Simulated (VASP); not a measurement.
# Tl (a cell with a defect) in VASP: notebook

Tl (a cell with a defect) is run at these levels: PBE; tasks: single point.

All numbers are computed with VASP 6.6.1; they aren't measurements. Logs are shortened: lines on timing, memory, paths and dates and some standing lists are left out, and cuts for length are marked.

## 1. The cell of the first run

The cell holds a defect, 13 atoms: a = 6.920 Å, b = 10.380 Å, c = 5.533 Å, α = 90.00°, β = 90.00°, γ = 120.00°.

## 2. Single point, PBE

Contents of INCAR:

```
SYSTEM = Tl
ALGO = Normal
EDIFF = 1E-6
ENCUT = 520
GGA = PE
ISIF = 2
ISMEAR = -1
LASPH = .TRUE.
LCHARG = .FALSE.
LREAL = .FALSE.
LWAVE = .FALSE.
NBANDS = 96
NELM = 100
PREC = Accurate
SIGMA = 0.05
```

Contents of KPOINTS:

```
k-points
0
G
  2 1 2
  0 0 0
```

Contents of POSCAR:

```
Tl
1.0
    6.9200000000      0.0000000000      0.0000000000
   -5.1900000000      8.9893440000      0.0000000000
    0.0000000000      0.0000000000      5.5325400000
Tl
13
Direct
    0.0790879196     -0.0471119556     -0.1999060953
    0.2400900355      0.3018216046      0.6465352619
   -0.0134165780      0.3402826462      0.0880175436
    0.1479350696      0.5526750623      0.5181704430
   -0.0760060341      0.6078581701     -0.0421537335
    0.1780218280      0.8520526369      0.3270414685
    0.5732141386      0.0243439108      0.0156259990
    0.6326329314      0.2035884052      0.5587760609
    0.4658756745      0.3127177946      0.1182367943
    0.7032940055      0.5930055670      0.4807031561
    0.4993433055      0.6787268757      0.0395049458
    0.5880857875      0.8590381247      0.5647494866
   -0.0053968835      0.0537408574      0.2769609691
```

Potentials or basis: VASP PAW PBE potentials, release 64 (Tl_d).

The run is started by

```console
> cat potpaw_PBE.64/Tl_d/POTCAR > POTCAR
> mpirun -np 1 vasp_std > vasp.out
```

OUTCAR:

```text
SYSTEM = Tl
   EDIFF = 1E-6
   ENCUT = 520
   GGA = PE
   ISIF = 2
   ISMEAR = -1
   LASPH = .TRUE.
   LREAL = .FALSE.
   NELM = 100
   PREC = Accurate

 ion  position               nearest neighbor table
   1  0.079  0.953  0.800-  13 3.00   6 3.02  13 3.23   6 3.28  12 3.30   5 3.30   2 3.32   7 3.34
                             8 3.64  10 3.76   9 3.77  11 3.81   7 4.10
   2  0.240  0.302  0.647-   9 3.01  13 3.05   4 3.06   3 3.15  10 3.25   9 3.29   1 3.32   8 3.38
                             3 3.67   8 3.83  11 4.03
   3  0.987  0.340  0.088-   4 3.05   5 3.10   7 3.12   2 3.15  13 3.18   8 3.36   9 3.47   9 3.47
                            11 3.54   8 3.62   2 3.67   4 3.69
   4  0.148  0.553  0.518-   3 3.05   2 3.06   5 3.09  12 3.13   6 3.19  10 3.31  11 3.38  11 3.57
                             8 3.60   5 3.64  10 3.66   3 3.69
   5  0.924  0.608  0.958-  10 3.01   6 3.04   4 3.09   3 3.10  10 3.24   9 3.24   1 3.30  11 3.40
                             4 3.64  11 3.70
   6  0.178  0.852  0.327-  13 2.95   7 2.96   1 3.02   5 3.04  12 3.10  10 3.15   4 3.19   1 3.28
                             8 3.66  11 3.84
   7  0.573  0.024  0.016-   6 2.96   8 3.04  12 3.06   3 3.12  13 3.13   1 3.34  11 3.36   8 3.45
                             9 3.47  12 3.52   1 4.10
   8  0.633  0.204  0.559-   7 3.04   9 3.14   3 3.36   2 3.38  12 3.43   7 3.45   4 3.60   3 3.62
                             1 3.64   6 3.66   9 3.67   2 3.83  10 3.85  13 3.88
   9  0.466  0.313  0.118-   2 3.01   8 3.14  13 3.14  10 3.23   5 3.24   2 3.29   7 3.47   3 3.47
                             3 3.47   8 3.67  11 3.71   1 3.77
  10  0.703  0.593  0.481-   5 3.01   6 3.15  11 3.16   9 3.23   5 3.24   2 3.25  12 3.27   4 3.31
                             4 3.66  11 3.69   1 3.76   8 3.85
  11  0.499  0.679  0.040-  12 3.10  10 3.16  12 3.34   7 3.36   4 3.38   5 3.40   3 3.54   4 3.57
                            10 3.69   5 3.70   9 3.71   1 3.81   6 3.84  13 3.91   2 4.03
  12  0.588  0.859  0.565-  13 2.97   7 3.06   6 3.10  11 3.10   4 3.13  10 3.27   1 3.30  11 3.34
                             8 3.43   7 3.52
  13  0.995  0.054  0.277-   6 2.95  12 2.97   1 3.00   2 3.05   7 3.13   9 3.14   3 3.18   1 3.23
                             8 3.88  11 3.91

  LATTYP: Found a simple monoclinic cell.
 ALAT       =     6.9200000000
 B/A-ratio  =     0.7995000000
 C/A-ratio  =     1.3228756993
 COS(beta)  =    -0.1889822302

  Lattice vectors:

 A1 = (   6.9200000000,   0.0000000000,   0.0000000000)
 A2 = (   0.0000000000,   0.0000000000,   5.5325400000)
 A3 = (  -1.7300000000,  -8.9893440000,   0.0000000000)

Analysis of symmetry for initial positions (statically):
=====================================================================
 Subroutine PRICEL returns:
 Original cell was already a primitive cell.

 Routine SETGRP: Setting up the symmetry group for a
 simple monoclinic supercell.

 Subroutine GETGRP returns: Found  1 space group operations
 (whereof  1 operations were pure point group operations)
 out of a pool of  4 trial point group operations.

The static configuration has the point symmetry C_1 .

Analysis of symmetry for dynamics (positions and initial velocities):
=====================================================================
 Subroutine PRICEL returns:
 Original cell was already a primitive cell.

 Routine SETGRP: Setting up the symmetry group for a
 simple monoclinic supercell.

 Subroutine GETGRP returns: Found  1 space group operations
 (whereof  1 operations were pure point group operations)
 out of a pool of  4 trial point group operations.

The dynamic configuration has the point symmetry C_1 .

 Subroutine INISYM returns: Found  1 space group operations
 (whereof  1 operations are pure point group operations),
 and found     1 'primitive' translations

----------------------------------------------------------------------------------------

                                     Primitive cell

  volume of cell :     344.1586

  direct lattice vectors                    reciprocal lattice vectors
     6.920000000  0.000000000  0.000000000     0.144508671  0.083432117  0.000000000
    -5.190000000  8.989344000  0.000000000     0.000000000  0.111242823  0.000000000
     0.000000000  0.000000000  5.532540000     0.000000000  0.000000000  0.180748806

  length of vectors
     6.920000000 10.380000267  5.532540000     0.166864238  0.111242823  0.180748806

  position of ions in fractional coordinates (direct lattice)
     0.079087920  0.952888044  0.800093905
     0.240090036  0.301821605  0.646535262
     0.986583422  0.340282646  0.088017544
     0.147935070  0.552675062  0.518170443
     0.923993966  0.607858170  0.957846266
     0.178021828  0.852052637  0.327041468
     0.573214139  0.024343911  0.015625999
     0.632632931  0.203588405  0.558776061
     0.465875674  0.312717795  0.118236794
     0.703294005  0.593005567  0.480703156
     0.499343305  0.678726876  0.039504946
     0.588085787  0.859038125  0.564749487
     0.994603117  0.053740857  0.276960969

  ion indices of the primitive-cell ions
   primitive index   ion index
                 1           1
                 2           2
                 3           3
                 4           4
                 5           5
                 6           6
                 7           7
                 8           8
                 9           9
                10          10
                11          11
                12          12
                13          13

----------------------------------------------------------------------------------------

 KPOINTS: k-points

Automatic generation of k-mesh.
 Grid dimensions read from file:
 generate k-points for:    2    1    2

 Generating k-lattice:

  Cartesian coordinates                     Fractional coordinates (reciprocal lattice)
     0.072254335  0.041716058  0.000000000     0.500000000  0.000000000  0.000000000
     0.000000000  0.111242823  0.000000000     0.000000000  1.000000000  0.000000000
     0.000000000  0.000000000  0.090374403     0.000000000  0.000000000  0.500000000

  Length of vectors
     0.083432119  0.111242823  0.090374403

  Shift w.r.t. Gamma in fractional coordinates (k-lattice)
     0.000000000  0.000000000  0.000000000

 Subroutine IBZKPT returns following result:
 ===========================================

 Found      4 irreducible k-points:

 Following reciprocal coordinates:
            Coordinates               Weight
  0.000000  0.000000  0.000000      1.000000
  0.500000 -0.000000  0.000000      1.000000
  0.000000  0.000000  0.500000      1.000000
  0.500000 -0.000000  0.500000      1.000000
   k-points           NKPTS =      4   k-points in BZ     NKDIM =      4   number of bands    NBANDS=     96
   number of dos      NEDOS =    301   number of ions     NIONS =     13
   total plane-waves  NPLWV = 181440
   dimension x,y,z NGX =    54 NGY =   80 NGZ =   42
   dimension x,y,z NGXF=   108 NGYF=  160 NGZF=   84
   ions per type =              13
   NGX,Y,Z   is equivalent  to a cutoff of  12.97, 12.81, 12.62 a.u.
   NGXF,Y,Z  is equivalent  to a cutoff of  25.95, 25.63, 25.24 a.u.
 SYSTEM =  Tl
   PREC   = accura    normal or accurate (medium, high low for compatibility)
   ISTART =      0    job   : 0-new  1-cont  2-samecut
   ICHARG =      2    charge: 1-file 2-atom 10-const
   ISPIN  =      1    spin polarized calculation?
   LNONCOLLINEAR =      F non collinear calculations
   LSORBIT =      F    spin-orbit coupling
   LASPH  =      T    aspherical Exc in radial PAW
   ENCUT  =  520.0 eV  38.22 Ry    6.18 a.u.  12.87 19.30 10.29*2*pi/ulx,y,z
   NELM   =    100;   NELMIN=  2; NELMDL= -5     # of ELM steps
   EDIFF  = 0.1E-05   stopping-criterion for ELM
   LREAL  =      F    real-space projection
   EDIFFG = 0.1E-04   stopping-criterion for IOM
   NSW    =      0    number of steps for IOM
   IBRION =     -1    ionic relax: 0-MD 1-quasi-New 2-CG
   NFREE  =      0    steps in history (QN), initial steepest desc. (CG)
   ISIF   =      2    stress and relaxation
   ISYM   =      2    0-nonsym 1-usesym 2-fastsym
   POTIM  = 0.5000    time-step for ionic-motion
   TEBEG  =    0.0;   TEEND  =   0.0 temperature during run
   PSTRESS=    0.0 pullay stress
   NELECT =     169.0000    total number of electrons
   NUPDOWN=      -1.0000    fix difference up-down
   EMIN   =  10.00;   EMAX   =-10.00  energy-range for DOS
   EFERMI =   0.00;   METHOD = LEGACY
   ISMEAR =    -1;   SIGMA  =   0.05  broadening in eV -4-tet -1-fermi 0-gaus
   EFERMI_NEDOS =   21; number of points for ismear=-14 and -15
   IALGO  =     38    algorithm
   IMIX   =      4    mixing-type and parameters
     AMIX     =   0.40;   BMIX     =  1.00
     AMIX_MAG =   1.60;   BMIX_MAG =  1.00
  volume/ion in A,a.u.               =      26.47       178.65
  Fermi-wavevector in a.u.,A,eV,Ry     =   1.291569  2.440711 22.696555  1.668150
  Thomas-Fermi vector in A             =   2.423331
   LORBIT       =      0    0 simple, 1 ext, 2 COOP (PROOUT), +10 PAW based schemes
   GGA     = PE    functional components
[... 5 lines left out ...]
 non-spin polarized calculation
  energy-cutoff  :      520.00
  volume of cell :      344.16
 maximum number of plane-waves:      9276
 NGX is ok and might be reduce to    54
   NGX = 25   NGY = 39   NGZ = 21

 number of electron     168.9999995 magnetization

 Free energy of the ion-electron system (eV)
  ---------------------------------------------------
  ext. energy  EPLUGINS =         0.00000000
  ---------------------------------------------------
  free energy    TOTEN  =       -26.95340439 eV

  energy without entropy =      -26.93084915  energy(sigma->0) =      -26.94212677

 E-fermi :   7.5656     XC(G=0): -10.5405

 val. band max:        7.4746242345   @ k =   0.0000   0.0000   0.5000
 cond. band min:       7.6588426500   @ k =   0.5000  -0.0000   0.5000
 fundamental gap:      0.1842184154
 Fermi energy:         7.5655807431

 k-point     1 :       0.0000    0.0000    0.0000
  band No.  band energies     occupation
      1      -4.8256      2.00000
      2      -4.8106      2.00000
      3      -4.7624      2.00000
      4      -4.7494      2.00000
      5      -4.7276      2.00000
      6      -4.6724      2.00000
[... 88 lines left out ...]
     95      10.8949      0.00000
     96      10.9095      0.00000

 k-point     2 :       0.5000   -0.0000    0.0000
  band No.  band energies     occupation
      1      -4.8283      2.00000
      2      -4.7671      2.00000
      3      -4.7631      2.00000
      4      -4.7203      2.00000
      5      -4.7000      2.00000
      6      -4.6827      2.00000
[... 88 lines left out ...]
     95      10.3342      0.00000
     96      10.5635      0.00000

 k-point     3 :       0.0000    0.0000    0.5000
  band No.  band energies     occupation
      1      -4.8770      2.00000
      2      -4.8469      2.00000
      3      -4.8264      2.00000
      4      -4.7548      2.00000
      5      -4.7337      2.00000
      6      -4.7248      2.00000
[... 88 lines left out ...]
     95      12.0505      0.00000
     96      12.2911      0.00000

 k-point     4 :       0.5000   -0.0000    0.5000
  band No.  band energies     occupation
      1      -4.8280      2.00000
      2      -4.8221      2.00000
      3      -4.7875      2.00000
      4      -4.7738      2.00000
      5      -4.7641      2.00000
      6      -4.7401      2.00000
[... 88 lines left out ...]
     95      11.3196      0.00000
     96      11.4211      0.00000

------------------------ aborting loop because EDIFF is reached ----------------------------------------

  FORCE on cell =-STRESS in cart. coord.  units (eV):
  Direction    XX          YY          ZZ          XY          YZ          ZX
  --------------------------------------------------------------------------------------
  -------------------------------------------------------------------------------------
  Total       11.7856825     21.9648834     23.8676312    -10.0827637     -0.3935219     -0.7207429
  in kB       54.8664247    102.2541227    111.1120716    -46.9387495     -1.8319803     -3.3553072
  external PRESSURE =      89.4108730 kB  Pullay stress =       0.0000000 kB

 VOLUME and BASIS-vectors are now :
 -----------------------------------------------------------------------------
  energy-cutoff  :      520.00
  volume of cell :      344.16
      direct lattice vectors                 reciprocal lattice vectors
     6.920000000  0.000000000  0.000000000     0.144508671  0.083432117  0.000000000
    -5.190000000  8.989344000  0.000000000     0.000000000  0.111242823  0.000000000
     0.000000000  0.000000000  5.532540000     0.000000000  0.000000000  0.180748806

 POSITION                                       TOTAL-FORCE (eV/Angst)
 -----------------------------------------------------------------------------------
     -4.39820      8.56584      4.42655         0.027131     -0.008331      0.039167
      0.09497      2.71318      3.57698         0.022712     -0.042497      0.000879
      5.06109      3.05892      0.48696         0.071551     -0.007816     -0.013743
     -1.84467      4.96819      2.86680        -0.016292     -0.063283     -0.000823
      3.23925      5.46425      5.29932        -0.004887      0.054923     -0.005956
     -3.19024      7.65939      1.80937         0.010452      0.012774     -0.001998
      3.84030      0.21884      0.08645         0.009190      0.051016      0.008395
      3.32120      1.83013      3.09145        -0.032347      0.015225     -0.048546
      1.60085      2.81113      0.65415        -0.058483     -0.024834      0.048529
      1.78910      5.33073      2.65951         0.001919     -0.052356     -0.040895
     -0.06714      6.10131      0.21856         0.026421      0.044509      0.022164
     -0.38885      7.72219      3.12450        -0.022074     -0.016166      0.021119
      6.60374      0.48310      1.53230        -0.035293      0.036836     -0.028293
 -----------------------------------------------------------------------------------
    total drift:                               -0.000125     -0.000222     -0.000953

  FREE ENERGIE OF THE ION-ELECTRON SYSTEM (eV)
  ---------------------------------------------------
  free  energy   TOTEN  =       -26.9534043899 eV

  energy  without entropy=      -26.9308491511  energy(sigma->0) =      -26.94212677
```

It took 6.1 min on 1 thread of Intel Xeon 8259CL, shared host; peak memory 0.45 GiB.

Results:

| Quantity | Value |
| --- | --- |
| Free energy | -26.9534 eV |
| Pressure | 8.9 GPa |
| Largest force | 0.080 eV/Å |
| Band gap on the k mesh | zero (an odd number of electrons rules out a gap without spin polarisation) |

Forces in eV/Å, atoms in the order of the input:
```
Tl   0.027 -0.008  0.039
Tl   0.023 -0.042  0.001
Tl   0.072 -0.008 -0.014
Tl  -0.016 -0.063 -0.001
Tl  -0.005  0.055 -0.006
Tl   0.010  0.013 -0.002
Tl   0.009  0.051  0.008
Tl  -0.032  0.015 -0.049
Tl  -0.058 -0.025  0.049
Tl   0.002 -0.052 -0.041
Tl   0.026  0.045  0.022
Tl  -0.022 -0.016  0.021
Tl  -0.035  0.037 -0.028
```

Stress tensor (GPa, compression positive):
```
 5.49 -4.69 -0.34
-4.69 10.23 -0.18
-0.34 -0.18 11.11
```

Levels at points of the mesh, in eV from the Fermi level:
```tsv
k point	band 82	band 83	band 84	band 85	band 86	band 87	band 88	band 89
(0.00, 0.00, 0.00)	-1.24	-0.84	-0.82	-0.62	-0.49	0.52	0.55	0.63
(0.50, 0.00, 0.00)	-1.44	-1.27	-0.58	-0.50	0.47	0.82	1.01	1.22
(0.00, 0.00, 0.50)	-1.58	-1.32	-0.26	-0.09	0.33	0.37	1.29	1.63
(0.50, 0.00, 0.50)	-0.44	0.09	0.24	0.47	0.78	1.05	1.06	1.32
```

Caveat: the k points lie up to 0.63 Å⁻¹ apart, too coarse for converged energies and pressures of a metal; spin-orbit coupling is left out, which moves the levels of the heavy elements.

(Continued in part 2 of 2.)
